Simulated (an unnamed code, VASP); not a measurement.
# HfO2: VASP beside the unnamed code, part 2 of 2

Wanted: the spread between two codes on one cell, functional and k mesh. The cell is taken from a series of runs on this material, whose earlier steps may have relaxed, scaled, displaced or heated it; both programs get it as it stands.

VASP 6.6.1 and the unnamed code.

So far. Step 2 (VASP: single point, HSE06): The run ends at a pressure of 15.72 GPa.

## (3) the unnamed code: single point, HSE06

Level of this step: the unnamed code beside VASP: Kohn-Sham DFT, plane waves, HSE06 (unnamed code).

The unnamed code runs on its PAW soft_1 files.

The same cell, functional, mesh and smearing now go to the unnamed code.

Contents of input.yaml:

```yaml
crystal:
  lattice:
    - [0.0, 2.470629774, 2.470629774]
    - [2.470629774, 0.0, 2.470629774]
    - [2.470629774, 2.470629774, 0.0]
  atoms:
    - { symbol: Hf, position: [0.0, 0.0, 0.0] }
    - { symbol: O, position: [0.25, 0.25, 0.25] }
    - { symbol: O, position: [0.75, 0.75, 0.75] }
kpoints:
  mp_grid: { grid: [6, 6, 6] }
scf:
  occupations: { method: fermi_dirac, width: 0.02 }
hamiltonian:
  xc: hse06
  pseudopotentials: { kind: paw, paw: { folder: soft_1 } }
basis:
  ecutwfc: 600
output:
  forces: true
  stress: true
```

Started as:

```console
$ dft run input.yaml --threads 8 --pin off --max-ram 18432MiB --backend cpu --events-out ev --progress --plain --runs-dir out
```

Numbers of over 12 decimals in the logs are rounded to 6 here.

The log of the run:

```text
Warning: output.stress: scf.convergence.dr2_threshold = 1e-7 eV (the SCF's general default) is looser than the 3e-10 eV advised for a printed stress (1e-10 eV for each atom of the cell: 3). What an SCF threshold leaves in a stress goes as its square root, and in the free energy as the threshold itself, and one threshold admits the most on a small cell: [figures from the program's tests cut] Set scf.convergence.dr2_threshold to 3e-10 eV or tighter. The threshold is an SCF's pass mark: one that does not reach it within its budget of iterations ends unconverged, or closes short of it on a stop that the run arms, and scf.convergence.dr2_threshold's page says what that costs each kind of run
Warning: output.stress: scf.exx.energy_threshold = 1e-6 eV is looser than the 3e-8 eV advised for a stress under a hybrid functional (1e-8 eV for each atom of the cell: 3). Every SCF of the exchange loop can meet its threshold on dr2 while the loop round them stops early: no threshold on dr2 bounds what that leaves in the stress. Set scf.exx.energy_threshold to 3e-8 eV or tighter. The threshold is the loop's pass mark: a loop that does not reach it within its budget of cycles ends unconverged, and scf.exx.energy_threshold's page has the law
Engine: dft, aarch64-unknown-linux-gnu
Pseudopotentials: kind: paw
Pseudopotential: Hf, paw, valence charge 26, recommended cutoff 420 eV (normal), soft_1/Hf.paw
Pseudopotential: O, paw, valence charge 6, recommended cutoff 420 eV (normal), soft_1/O.paw
Functional definition: HSE06
  parameter a = 0.25
  parameter omega = 0.11/bohr
  exchange = pbe_x - a*pbe_x_sr(omega) + a*exact_x_sr(omega)
  correlation = pbe_c
Crystal: 3 atoms, lattice volume = 30.162 Å³
Basis set: ecut = 600 eV, 965 PW (Γ), exchange–correlation on 60×60×60 points (8 copies of the dense FFT grid, shifted against one another)
Bands: 23, of which v1, the nominal top of the filled ones, is band 19 counted from 1 (18 counted from 0)
Symmetry: 48 space group operations
Space group: Fm-3m (ITA 225), of the structure as read, at distance tolerance 3.1e-5 Å
k-points: 16 of 216
Non-local potential: Hf, projectors of the file, l = 0: 3, l = 1: 2, l = 2: 2, l = 3: 3
Non-local potential: O, projectors of the file, l = 0: 2, l = 1: 2, l = 2: 1
PAW form: soft (Blöchl's): semilocal exchange-correlation on the pseudo side does not see the compensation charge
PAW frozen core: Hf, regenerated for the run's functional, and the local potential with it (the file was generated under x = pbe(κ = 0.804, μ = 0.219515), c = pbe(β = 0.066725))
PAW frozen core: O, regenerated for the run's functional, and the local potential with it (the file was generated under x = pbe(κ = 0.804, μ = 0.219515), c = pbe(β = 0.066725))
PAW one-centre angular grid: Hf, 590 points (default); XC on 64 Gauss nodes
PAW one-centre angular grid: O, 110 points (default); XC on 96 Gauss nodes
Initial density: superposition of atomic densities (chi_scale 0.1, normalization cell, long waves kept (reshape's long-wave potential 0.00 eV rms))
Initial wavefunctions: pseudopotential atomic-orbital guess
Functional: x = pbe(κ = 0.804, μ = 0.219515), c = pbe(β = 0.066725), warm-up for x = pbe(κ = 0.804, μ = 0.219515) + 0.25 (exact − pbe) at short range (hse, ω = 0.207870 Å⁻¹), c = pbe(β = 0.066725); HSE06 as pw.x's `hse` composes it (authors' and Libxc's form: `xc: wpbeh`)
SCF iter   1: F=—  HF=-16862.489633 eV  |F-HF|=—  |Δ(HF+E_count)|=         —  Δρ=8.77e-2  dr2=1.79e0  ethr=1.00e-1  ⟨swp⟩=4.2  Hψ=948  notcnv=0
preconditioner: auto → none  [insulator: Δε(μ)=3.592 eV  Ē_g=19.770 eV  σ=0.020 eV  W_gap=1.00  n_scr=14 (ndim 8)  ℏωp=40.6 eV  f_vac=0.000  D(μ)=0.00/eV (n_scr^D=0)]
SCF iter   2: F=—  HF=-16862.039426 eV  |F-HF|=—  |Δ(HF+E_count)|=   4.50e-1  Δρ=3.17e-2  dr2=1.83e-1  ethr=4.70e-3  ⟨swp⟩=4.1  Hψ=1019  notcnv=0  defer=2
SCF iter   3: F=—  HF=-16862.041503 eV  |F-HF|=—  |Δ(HF+E_count)|=   2.08e-3  Δρ=1.80e-2  dr2=4.90e-2  ethr=4.80e-4  ⟨swp⟩=4.1  Hψ=1063  notcnv=0  defer=2
SCF iter   4: F=—  HF=-16862.030885 eV  |F-HF|=—  |Δ(HF+E_count)|=   1.06e-2  Δρ=5.46e-3  dr2=5.48e-3  ethr=1.29e-4  ⟨swp⟩=4.4  Hψ=1164  notcnv=0  defer=1
SCF iter   5: F=-16862.032954 eV  HF=-16862.033458 eV  |F-HF|=5.04e-4  |Δ(HF+E_count)|=   2.57e-3  Δρ=3.24e-3  dr2=1.35e-3  ethr=1.44e-5  ⟨swp⟩=4.3  Hψ=954  notcnv=0  defer=1
SCF 1 stopped early in 5 iterations: F = -16862.032954 eV  dr2 = 1.35e-3
  greatest PAW one-centre occupation: 0.999 electrons in one spin orbital (limit 2), on the Hf atom at site 0 (counted from 0), in its partial waves of l = 3
Initial density: handed on by an earlier stage of this run
Initial wavefunctions: those handed on with the density
Functional: x = pbe(κ = 0.804, μ = 0.219515) + 0.25 (exact − pbe) at short range (hse, ω = 0.207870 Å⁻¹), c = pbe(β = 0.066725); HSE06 as pw.x's `hse` composes it (authors' and Libxc's form: `xc: wpbeh`)
[...]
SCF iter   2: F=—  HF=-16862.288005 eV  |F-HF|=—  |Δ(HF+E_count)|=   5.05e-2  Δρ=1.13e-2  dr2=1.52e-2  ethr=3.56e-5  ⟨swp⟩=4.2  Hψ=1281  notcnv=0
SCF iter   3: F=—  HF=-16862.285599 eV  |F-HF|=—  |Δ(HF+E_count)|=   2.41e-3  Δρ=3.66e-3  dr2=5.31e-3  ethr=3.25e-5  ⟨swp⟩=4.0  Hψ=949  notcnv=0
SCF iter   4: F=—  HF=-16862.303762 eV  |F-HF|=—  |Δ(HF+E_count)|=   1.82e-2  Δρ=2.38e-3  dr2=1.78e-3  ethr=8.86e-6  ⟨swp⟩=4.2  Hψ=1171  notcnv=0
iter 5 solved again at ethr=6.08e-9 eV; its pass at ethr=4.48e-6 eV (dr2=2.31e-6 eV) is discarded
SCF iter   5: F=-16862.303022 eV  HF=-16862.303023 eV  |F-HF|=1.68e-7  |Δ(HF+E_count)|=   7.39e-4  Δρ=1.70e-4  dr2=1.61e-5  ethr=6.08e-9  ⟨swp⟩=3.4  Hψ=1828  notcnv=0
SCF 2 stopped early in 5 iterations: F = -16862.303022 eV  dr2 = 1.61e-5
  greatest PAW one-centre occupation: 1.002 electrons in one spin orbital (limit 2), on the Hf atom at site 0 (counted from 0), in its partial waves of l = 0
hybrid outer 1: dexx = +1.938e-2 eV, tail = 6.80e-4 eV
Exchange kernel: α = 0.2500, screened, ω = 0.2079 Å⁻¹, Wigner–Seitz truncation, v(0) = 1045.2073 eV·Å³, q-mesh 6×6×6, nearest image of the exchange supercell L = 20.96 Å, pair-density grid 18×18×18, without the augmentation charges, whose exchange is taken in its separable form by FFT convolution over the k-point mesh (sized by the pseudopotential files, 24×24×24 at the most), smooth part of the exact exchange by density-matrix convolution
Frozen-core exchange: fock
SCF iter   1: F=—  HF=-16862.302478 eV  |F-HF|=—  |Δ(HF+E_count)|=         —  Δρ=3.10e-4  dr2=1.41e-5  ethr=8.95e-6  ⟨swp⟩=2.3  Hψ=741  notcnv=0
preconditioner: auto → none  [insulator: Δε(μ)=5.608 eV  Ē_g=21.956 eV  σ=0.020 eV  W_gap=1.00  n_scr=14 (ndim 8)  ℏωp=40.6 eV  f_vac=0.066  D(μ)=0.00/eV (n_scr^D=0)]
SCF iter   2: F=—  HF=-16862.302488 eV  |F-HF|=—  |Δ(HF+E_count)|=   9.79e-6  Δρ=4.79e-5  dr2=4.52e-7  ethr=3.21e-8  ⟨swp⟩=4.7  Hψ=1135  notcnv=0
SCF iter   3: F=—  HF=-16862.302491 eV  |F-HF|=—  |Δ(HF+E_count)|=   2.89e-6  Δρ=3.53e-5  dr2=1.66e-7  ethr=6.12e-10  ⟨swp⟩=4.6  Hψ=1167  notcnv=0
SCF iter   4: F=—  HF=-16862.302491 eV  |F-HF|=—  |Δ(HF+E_count)|=   6.65e-9  Δρ=1.56e-5  dr2=3.28e-8  ethr=4.18e-10  ⟨swp⟩=3.0  Hψ=762  notcnv=0
SCF iter   5: F=-16862.302491 eV  HF=-16862.302491 eV  |F-HF|=7.28e-12  |Δ(HF+E_count)|=   3.49e-9  Δρ=6.49e-7  dr2=5.18e-9  ethr=6.62e-11  ⟨swp⟩=3.0  Hψ=940  notcnv=0
SCF 3 converged in 5 iterations: F = -16862.302491 eV  dr2 = 5.18e-9
  Residual-converged pass: ⟨swp⟩=3.0  Hψ=725  notcnv=0  max |occ|·‖R‖ = 2.4e-6 eV (tolerance 2.4e-6 eV)  dr2=5.19e-9  dr2_onsite=9.12e-12  max |Δocc| = 0.0e0
hybrid outer 2: dexx = +3.841e-6 eV, tail = 2.98e-7 eV, Δε = 9.08e-3 eV (about 4.95e-4 eV left of the loop's levels)
Exchange kernel: α = 0.2500, screened, ω = 0.2079 Å⁻¹, Wigner–Seitz truncation, v(0) = 1045.2073 eV·Å³, q-mesh 6×6×6, nearest image of the exchange supercell L = 20.96 Å, pair-density grid 18×18×18, without the augmentation charges, whose exchange is taken in its separable form by FFT convolution over the k-point mesh (sized by the pseudopotential files, 24×24×24 at the most), smooth part of the exact exchange by density-matrix convolution
Frozen-core exchange: fock
SCF iter   1: F=—  HF=-16862.302492 eV  |F-HF|=—  |Δ(HF+E_count)|=         —  Δρ=5.22e-6  dr2=5.63e-9  ethr=3.92e-9  ⟨swp⟩=4.1  Hψ=815  notcnv=0
preconditioner: auto → none  [insulator: Δε(μ)=5.611 eV  Ē_g=21.956 eV  σ=0.020 eV  W_gap=1.00  n_scr=14 (ndim 8)  ℏωp=40.6 eV  f_vac=0.066  D(μ)=0.00/eV (n_scr^D=0)]
SCF iter   2: F=-16862.302492 eV  HF=-16862.302492 eV  |F-HF|=1.95e-9  |Δ(HF+E_count)|=  2.80e-10  Δρ=1.84e-6  dr2=1.13e-9  ethr=1.34e-11  ⟨swp⟩=4.0  Hψ=1086  notcnv=0
SCF 4 converged in 2 iterations: F = -16862.302492 eV  dr2 = 1.13e-9
  Residual-converged pass: ⟨swp⟩=2.7  Hψ=633  notcnv=0  max |occ|·‖R‖ = 2.3e-6 eV (tolerance 2.4e-6 eV)  dr2=1.14e-9  dr2_onsite=1.82e-9  max |Δocc| = 0.0e0
hybrid outer 3: dexx = +4.590e-9 eV, tail = 6.18e-9 eV, Δε = 1.32e-4 eV (about 3.94e-5 eV left of the loop's levels), ΔF = 1.23e-18 eV/Å (tail 4.61e-4)
hybrid SCF converged: 3 outer / 12 inner (+5 warm-up), last move |dexx| = 4.59e-9 eV, tail = 6.18e-9 eV
Stability not checked: this state was not tested for a lower state beside it, because the functional holds exact exchange (a hybrid, or Hartree-Fock), whose exchange loop this test does not read (fock_operator; see scf.lower_state_search)
Free energy (F): -16862.302492 eV
Frozen-core exchange: fock
Harris-Foulkes:  -16862.302492 eV  (|F-HF|=1.95e-9)
Internal energy: -16862.302492 eV  (E = F + TS)
E sigma→0 (E₀):  -16862.302492 eV
Fermi energy:    18.090511 eV
--- Per-component energies (eV) ---
  E_band       = -30.697139
  E_kinetic    = 748.801747
  E_local      = -6738.542504  (includes V_loc(G=0)·N_el)
  E_nonlocal   = 153.714110
  E_hartree    = 3240.170536
  E_xc         = -326.865612
  E_vxc        = -348.264847  (∫ρ·V_xc dr)
  E_exx        = -155.289139  (= α·E_x^exact, valence–valence)
  E_paw        = -7944.900768  (= ΣΔE_a)
  E_vpaw       = -16.166493  (= ΣTr[D̂ρ^β])
  E_aug_tail   = 0.000458  (compensation charges beyond the density's cutoff)
  E_ewald      = -5840.490231
  E_core_change = 1.098913  (= ΣΔE_core)
  E_smearing   = -0.000000  (= −TS)
  E_closure    = -0.000000  (closes the sum)
  Σ components = -16862.302492   (vs F -16862.302492, Δ=3.64e-12)
--- Forces (eV/Å), atoms counted from 1 ---
  atom   1  Hf    -0.00000000    -0.00000000     0.00000000
  atom   2  O      0.00000000    -0.00000000     0.00000000
  atom   3  O     -0.00000000     0.00000000     0.00000000
  max |Σ_I F_I| component: 5.78e-19 eV/Å
--- Stress (GPa, compression-positive) ---
       21.687613       0.000000       0.000000
       -0.000000      21.687613       0.000000
        0.000000      -0.000000      21.687613
  P = ⅓ Tr σ = 21.6876 GPa (216.876 kbar)
--- Band table (eV; the first three rows and the last of 16) ---
  k-point 0: bands = [... 15 lower, 8.9459, 14.5724, 14.5724, 14.5724, 21.0313]
  k-point 1: bands = [... 15 lower, 9.8509, 13.7805, 14.0648, 14.0648, 21.5689]
  k-point 2: bands = [... 15 lower, 11.4776, 12.4462, 13.3746, 13.3746, 22.0235]
  k-point 15: bands = [... 15 lower, 11.7972, 12.8538, 13.5795, 15.0990, 21.6780]
  guard bands above this table: 3 of the run's 23 bands. The solve was not asked for them (output.publish_guard_bands: true or output.eigenvalues: true publishes all)
```

Together with a second run for the bands (not shown), it took 2.8 min on 8 threads of Arm Neoverse V2, shared host.

The column dr2 measures how far the density is from self-consistency, as an energy; F and HF (Harris–Foulkes) agree once it is small.

The run ends at a pressure of 21.69 GPa.

## (4) Comparison

Known differences besides the potentials themselves: exact exchange at q = 0 is treated differently, which shows on coarse meshes; VASP keeps PBE cores, the unnamed code makes them for the functional; the data sets hold 38 valence electrons in the unnamed code (on its PAW soft_1 files) and 22 in VASP; the cutoff is 600 eV in the unnamed code and 520 eV in VASP; VASP takes a coarser grid for exact exchange (PRECFOCK = Fast). Total energies have different zeros and are not compared.

Compared:

```tsv
quantity	unnamed code	VASP	difference
pressure (GPa)	21.69	15.72	+5.97
gap on the k mesh (eV)	5.611	5.581	+0.030
```

A gap on the mesh is an upper bound, since the band edges may lie between its points; neither run holds spin-orbit coupling, which can move the band edges of a compound of Hf.

## (5) What came out

- difference in pressure (single point, HSE06): 6.0 GPa

**Reading.** The difference in pressure is 6.0 GPa (single point, HSE06), beyond the 1 GPa picked in this series as the mark of a large difference. The data sets hold unlike numbers of valence electrons (38 in the unnamed code and 22 in VASP), so part of the differences may come from the potentials. What causes the difference of the single point, HSE06 pair stays open here. Such differences can come from data sets, numerical settings and the points named under the comparisons, not from the functional's error against experiment.

[Lines on the potential files, build, host, timing and source positions are cut from VASP's logs without a mark.]

[Logs are printed without paths, hosts, clocks, repeated set-up lines and the standing remarks that a program may print on its own settings, such as how far it seeks lower states.]

[Hosts, paths, dates, database ids (printed as entryN), source tags and the programs' standing remarks are cut or masked in the printed files.]

[VASP runs that did not converge can be left out without a line of their own.]
